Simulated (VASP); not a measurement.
## Ag2S (space group P2_1): computed properties

Calculation: PBEsol GGA, VASP's PBE PAW potentials (set 64) (plane waves; VASP 6.6.1).

```
Quantity                                                                                        Value
----------------------------------  -----------------------------------------------------------------
space group                                                                                  P2_1 (4)
cell                                a = 4.038 Å, b = 5.585 Å, c = 5.528 Å, α = γ = 90.00°, β = 97.83°
volume per atom                                                                         20.58 Å³/atom
band gap (over mesh and band path)                           none (metal, semimetal or under 0.01 eV)
density                                                                                    6.66 g/cm³
```

```xyz
6
Lattice="4.0350 0.0000 0.1450 0.0000 5.5852 0.0000 -0.9496 0.0000 5.4460" Properties=species:S:1:pos:R:3 pbc="T T T"
Ag    -0.6504     0.3983     5.2468
Ag     3.7357     3.1909     0.3442
Ag     3.4814     2.4831     3.1115
Ag    -0.3961     5.2757     2.4794
S      0.6092     4.1001     4.3072
S      2.4762     1.3075     1.2837
```

The structure comes from a computed database's Ag2S entry (P2_1); how it stands against other phases isn't given here. It was relaxed first, which changed the volume by -9 %. Symmetry was kept, so distortions that lower it aren't found.
